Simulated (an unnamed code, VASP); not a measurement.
# Cross-check of Ba2SeO between VASP and the unnamed code, part 2 of 2

One calculation is typed for both programs; each brings its own data sets and cutoff. How far apart do they land? The cell is invented: As first built, before any earlier steps moved the atoms: it takes the MgSe structure with some of its atoms replaced by other elements, volume scaled by an estimate. It may not be a known or stable phase. The cell comes out of the VASP series on this material, whose earlier steps may have relaxed, scaled or displaced it; both programs get it as it stands.

VASP 6.6.1 and the unnamed code.

So far: Starting point; VASP: relaxation of cell and atoms, PBE.

## Step 3: unnamed code: relaxation of cell and atoms, PBE

Level of this step: the unnamed code beside VASP: Kohn-Sham DFT, plane waves, PBE (unnamed code).

The unnamed code runs on its default PAW (the set named soft_2) files.

The same cell, functional, mesh and smearing now go to the unnamed code, which takes its cutoff from its data sets.

The input, input.yaml:

```yaml
crystal:
  lattice:
    - [4.4491078038, -0.0132849651, 0.007284346]
    - [-0.0071346092, 4.6966112291, -0.0393518313]
    - [0.0076913891, -0.053221856, 6.4660279982]
  atoms:
    - { symbol: Ba, position: [0.5004342722, 0.4910410221, 0.5605874019] }
    - { symbol: Ba, position: [0.9991693973, 0.1388632078, 0.0066352502] }
    - { symbol: Se, position: [0.0031006815, 0.9815616847, 0.4959688211] }
    - { symbol: O, position: [0.499596649, 0.3933170854, 0.9361155269] }
hamiltonian:
  xc: pbe
  pseudopotentials: { kind: paw }
kpoints:
  mp_grid: { grid: [5, 4, 3] }
scf:
  occupations: { method: gaussian, width: 0.05 }
relax:
  f_tol: 0.01
  max_steps: 60
  cell: { stress_tol: 0.05 }
output:
  forces: true
  stress: true
  write_density: true
  write_potential: true
  elf: true
  volumetric_format: npy
```

Command:

```sh
$ dft run input.yaml --threads 4 --pin off --max-ram 9216MiB --backend cpu --events-out ev --progress --plain --runs-dir out
```

Numbers of over 12 decimals in the logs are rounded to 6 here.

Log:

```text
Engine: dft, aarch64-unknown-linux-gnu
Pseudopotentials: kind: paw
Pseudopotential: Ba, paw, valence charge 10, recommended cutoff 420 eV (normal), Ba.paw
Pseudopotential: Se, paw, valence charge 16, recommended cutoff 420 eV (normal), Se.paw
Pseudopotential: O, paw, valence charge 6, recommended cutoff 420 eV (normal), O.paw
Functional definition: PBE
  parameter kappa = 0.804
  parameter beta = 0.066725
  exchange = pbe_x(kappa = kappa, mu = beta*pi^2/3)
  correlation = pbe_c(beta = beta)
Crystal: 4 atoms, lattice volume = 135.102 Å³
Basis set: ecut = 420 eV, 2637 PW (Γ), exchange–correlation on 60×64×90 points (8 copies of the dense FFT grid, shifted against one another)
Bands: 26, of which v1, the nominal top of the filled ones, is band 21 counted from 1 (20 counted from 0)
Symmetry: 1 space group operations
Space group: P1 (ITA 1), of the structure as read, at distance tolerance 5.1e-5 Å
k-points: 31 of 60 (time reversal used)
Non-local potential: Ba, projectors of the file, l = 0: 3, l = 1: 2, l = 2: 2, l = 3: 2
Non-local potential: Se, projectors of the file, l = 0: 2, l = 1: 2, l = 2: 3, l = 3: 1
Non-local potential: O, projectors of the file, l = 0: 2, l = 1: 2, l = 2: 1
PAW form: soft (Blöchl's): semilocal exchange-correlation on the pseudo side does not see the compensation charge
PAW one-centre angular grid: Ba, 194 points (default); XC on 64 Gauss nodes
PAW one-centre angular grid: Se, 590 points (default); XC on 64 Gauss nodes
PAW one-centre angular grid: O, 110 points (default); XC on 64 Gauss nodes
Initial density: superposition of atomic densities (neutral atoms: chi_scale 0, normalization atom), corrected by the library's trained network
Initial wavefunctions: pseudopotential atomic-orbital guess
Functional: x = pbe(κ = 0.804, μ = 0.219515), c = pbe(β = 0.066725)
SCF iter   1: F=—  HF=-17941.789199 eV  |F-HF|=—  |Δ(HF+E_count)|=         —  Δρ=1.53e-3  dr2=3.71e-3  ethr=1.77e-3  ⟨swp⟩=7.6  Hψ=4465  notcnv=0
preconditioner: auto → Resta (q_TF=auto, 2.246 Å⁻¹)  ε∞=3.2  [insulator: Δε(μ)=2.242 eV  Ē_g=11.358 eV  σ=0.050 eV  W_gap=1.00  n_scr=28 (ndim 8)  ℏωp=16.9 eV  f_vac=0.096  D(μ)=0.00/eV (n_scr^D=0)  ε∞_Penn≈3.2]
SCF iter   2: F=—  HF=-17941.789824 eV  |F-HF|=—  |Δ(HF+E_count)|=   6.25e-4  Δρ=1.16e-3  dr2=1.65e-3  ethr=8.82e-6  ⟨swp⟩=2.1  Hψ=1713  notcnv=0
SCF iter   3: F=—  HF=-17941.789843 eV  |F-HF|=—  |Δ(HF+E_count)|=   1.89e-5  Δρ=4.82e-4  dr2=3.82e-4  ethr=3.92e-6  ⟨swp⟩=2.0  Hψ=1204  notcnv=0
SCF iter   4: F=—  HF=-17941.790024 eV  |F-HF|=—  |Δ(HF+E_count)|=   1.81e-4  Δρ=1.94e-4  dr2=7.68e-5  ethr=9.09e-7  ⟨swp⟩=2.0  Hψ=967  notcnv=0
SCF iter   5: F=—  HF=-17941.790069 eV  |F-HF|=—  |Δ(HF+E_count)|=   4.51e-5  Δρ=5.70e-5  dr2=8.27e-6  ethr=1.83e-7  ⟨swp⟩=2.5  Hψ=1394  notcnv=0
SCF iter   6: F=—  HF=-17941.790076 eV  |F-HF|=—  |Δ(HF+E_count)|=   7.70e-6  Δρ=1.62e-5  dr2=7.99e-7  ethr=1.97e-8  ⟨swp⟩=2.1  Hψ=1423  notcnv=0
SCF iter   7: F=-17941.790078 eV  HF=-17941.790078 eV  |F-HF|=6.08e-8  |Δ(HF+E_count)|=   1.16e-6  Δρ=4.92e-6  dr2=5.86e-8  ethr=2.38e-10  ⟨swp⟩=7.5  Hψ=5789  notcnv=0
SCF 1 converged in 7 iterations: F = -17941.790078 eV  dr2 = 5.86e-8
  greatest PAW one-centre occupation: 1.000 electrons in one spin orbital (limit 2), on the Se atom at site 2 (counted from 0), in its partial waves of l = 2
relax step   1: F+E_penalty+E_count = -17941.79007770 eV  Δ(F+E_penalty+E_count) = +0.000e0 eV  max|allowed force component| = 2.391e-1 eV/Å  Δτ_max = 0.0000 Å  P = -0.511 GPa  Ω = 135.102 Å³  (7 SCF iters, dr2 threshold 1.00e-7 eV, accepted)
[... from here on, the SCF cycles and remarks between the steps are left out ...]
relax step   2: F+E_penalty+E_count = -17941.78651000 eV  Δ(F+E_penalty+E_count) = +3.568e-3 eV  max|allowed force component| = 2.868e-1 eV/Å  Δτ_max = 0.1178 Å  P = +0.907 GPa  Ω = 134.282 Å³  energy of the carried Pulay correction = +4.638e-4 eV  (8 SCF iters, dr2 threshold 4.00e-7 eV, rejected (line search))
relax step   3: F+E_penalty+E_count = -17941.80384053 eV  Δ(F+E_penalty+E_count) = -1.376e-2 eV  max|allowed force component| = 6.634e-2 eV/Å  Δτ_max = 0.0578 Å  P = +0.008 GPa  Ω = 135.027 Å³  energy of the carried Pulay correction = +4.242e-5 eV  (11 SCF iters, accepted)
relax step   4: F+E_penalty+E_count = -17941.80539345 eV  Δ(F+E_penalty+E_count) = -1.553e-3 eV  max|allowed force component| = 3.703e-2 eV/Å  Δτ_max = 0.0164 Å  P = +0.086 GPa  Ω = 135.622 Å³  energy of the carried Pulay correction = -2.926e-4 eV  (6 SCF iters, dr2 threshold 2.75e-7 eV, accepted)
relax step   5: F+E_penalty+E_count = -17941.80625237 eV  Δ(F+E_penalty+E_count) = -8.589e-4 eV  max|allowed force component| = 1.224e-2 eV/Å  Δτ_max = 0.0270 Å  P = +0.004 GPa  Ω = 136.165 Å³  energy of the carried Pulay correction = -5.968e-4 eV  (7 SCF iters, dr2 threshold 8.57e-8 eV, accepted)
relax step   6: F+E_penalty+E_count = -17941.80632996 eV  Δ(F+E_penalty+E_count) = -7.760e-5 eV  max|allowed force component| = 4.013e-3 eV/Å  Δτ_max = 0.0039 Å  P = +0.006 GPa  Ω = 136.218 Å³  energy of the carried Pulay correction = -6.265e-4 eV  (6 SCF iters, dr2 threshold 9.36e-9 eV, accepted)
relax step   7: F+E_penalty+E_count = -17941.80728989 eV  Δ(F+E_penalty+E_count) = -9.599e-4 eV  max|allowed force component| = 4.023e-3 eV/Å  Δτ_max = 0.0000 Å  P = +0.017 GPa  Ω = 136.218 Å³  stress off target by 5.17e-2 GPa  SCF on the basis re-selected at this cell (its energy is not comparable with the rows above)  (8 SCF iters)
relax step   8: F+E_penalty+E_count = -17941.80729835 eV  Δ(F+E_penalty+E_count) = -8.459e-6 eV  max|allowed force component| = 9.923e-4 eV/Å  Δτ_max = 0.0035 Å  P = +0.005 GPa  Ω = 136.313 Å³  energy of the carried Pulay correction = -5.021e-5 eV  (7 SCF iters, dr2 threshold 6.69e-9 eV, accepted)
relax step   9: F+E_penalty+E_count = -17941.80731627 eV  Δ(F+E_penalty+E_count) = -1.792e-5 eV  max|allowed force component| = 9.867e-4 eV/Å  Δτ_max = 0.0000 Å  P = +0.006 GPa  Ω = 136.313 Å³  stress off target by 1.14e-2 GPa  SCF on the basis re-selected at this cell (its energy is not comparable with the rows above)  (6 SCF iters)
basis re-selected at this cell: Δ(F+E_penalty+E_count) = -1.792e-5 eV, ΔP = +0.000 GPa vs the last step (what re-selecting the basis moved, of the pressure what is left beyond the Pulay correction that the steps carried, after the strain that the cell walked since its last selection, with what the two solves' SCF thresholds leave and, on support functions, any second-order correction that the steps lacked; it is no m [...]
SCF converged after 6 iterations
Free energy (F): -17941.807316 eV
Harris-Foulkes:  -17941.807316 eV  (|F-HF|=4.37e-11)
Internal energy: -17941.807316 eV  (E = F + TS)
E sigma→0 (E₀):  -17941.807316 eV
Fermi energy:    6.617671 eV
--- Per-component energies (eV) ---
  E_band       = -525.156170
  E_kinetic    = 632.499832
  E_local      = -4185.598778  (includes V_loc(G=0)·N_el)
  E_nonlocal   = -434.249536
  E_hartree    = 1908.113485
  E_xc         = -516.984459
  E_vxc        = -467.209713  (∫ρ·V_xc dr)
  E_paw        = -12520.136617  (= ΣΔE_a)
  E_vpaw       = 113.173069  (= ΣTr[D̂ρ^β])
  E_aug_tail   = 0.001799  (compensation charges beyond the density's cutoff)
  E_ewald      = -2825.453043
  E_smearing   = -0.000000  (= −TS)
  E_closure    = 0.000000  (closes the sum)
  Σ components = -17941.807316   (vs F -17941.807316, Δ=0.00e0)
--- Forces (eV/Å), atoms counted from 1 ---
  atom   1  Ba    -0.00000628    -0.00008364    -0.00021522
  atom   2  Ba     0.00004859    -0.00045069     0.00048221
  atom   3  Se    -0.00001933     0.00096072    -0.00098665
  atom   4  O     -0.00002294    -0.00042913     0.00071981
  max |Σ_I F_I| component: 2.74e-6 eV/Å
--- Stress (GPa, compression-positive) ---
        0.001751       0.000169      -0.000290
        0.000169       0.008018       0.003776
       -0.000290       0.003776       0.007202
  P = ⅓ Tr σ = 0.0057 GPa (0.057 kbar)
--- Band table (eV; the first three rows and the last of 31) ---
  k-point 0: bands = [... 17 lower, 4.7865, 4.9905, 5.2086, 5.5822, 7.6531, 8.1327, 10.0779, 10.1237, ... 1 higher]
  k-point 1: bands = [... 17 lower, 4.6790, 4.7152, 5.2457, 5.5152, 7.9576, 8.4420, 9.5779, 10.3346, ... 1 higher]
  k-point 2: bands = [... 17 lower, 4.6016, 4.8099, 4.9932, 5.1548, 8.5216, 8.9291, 9.5130, 10.1715, ... 1 higher]
  k-point 30: bands = [... 17 lower, 4.5954, 4.6828, 4.8897, 5.0329, 8.7260, 9.2205, 9.8859, 10.1204, ... 1 higher]
--- Relaxed structure (7 steps of the walk, 6 accepted, 2 SCFs on fresh bases) ---
  F+E_penalty+E_count = -17941.80731627 eV   max|allowed force component| = 9.867e-4 eV/Å   (the final SCF, on the basis selected at the relaxed cell)
  cell:  # Å, volume = 136.3131 Å³
    - [4.414192, -0.00332458, 0.00105688]
    - [0.00350586, 4.741854, 0.034046]
    - [-0.00131372, 0.047711, 6.512695]
  atoms:
    - { symbol: Ba, position: [0.500582, 0.499062, 0.565671] }
    - { symbol: Ba, position: [1.000561, 0.133157, 0.00556357] }
    - { symbol: Se, position: [0.000586392, 0.996105, 0.498956] }
    - { symbol: O, position: [0.500571, 0.376459, 0.929117] }
```

Wall time 24 s (4 threads of Arm Neoverse V2, shared host); peak memory 0.47 GiB; 93 s of CPU time.

## Step 4: Comparison

Known differences besides the PAW data sets themselves: both relaxations stop at a tolerance, which leaves soft axes loose, and VASP keeps its plane-wave basis; the data sets hold 42 valence electrons in the unnamed code (default PAW (the set named soft_2) files) and 32 in VASP; the cutoff is 420 eV in the unnamed code and 520 eV in VASP; VASP leaves aspherical gradient terms in its spheres out (LASPH is not set), the unnamed code keeps them; the unnamed code adds a Pulay correction to the stress that steers its cell, VASP none. Total energies have different zeros and are not compared.

Compared:

```tsv
quantity	unnamed code	VASP	difference
volume (Å³)	136.31	137.58	-0.92 %
edge a after relaxation, in the typed setting (Å)	4.414	4.439	-0.56 %
edge b after relaxation, in the typed setting (Å)	4.742	4.740	+0.03 %
edge c after relaxation, in the typed setting (Å)	6.513	6.539	-0.39 %
```

The walks stopped with 0.01 GPa left in the unnamed code and -0.01 GPa in VASP; each walk ends within a tolerance, so the volume difference is uncertain by about these residues over the bulk modulus, most in soft cells.

## Step 5: Summary of results

* difference in volume (relaxation of cell and atoms, PBE): -0.92 %

In words: The difference in volume is -0.92 % (relaxation of cell and atoms, PBE), within the 1.2 % picked in this series as the mark of a large difference, as far as the stopping tolerances let one tell. How closely two codes agree says nothing of how well the functional describes the real material.

[Lines on the potential files, build, host, timing and source positions are cut from VASP's logs without a mark.]

[Logs are printed without paths, hosts, clocks, repeated set-up lines and the standing remarks that a program may print on its own settings, such as how far it seeks lower states.]

[Hosts, paths, dates, database ids (printed as entryN), source tags and the programs' standing remarks are cut or masked in the printed files.]
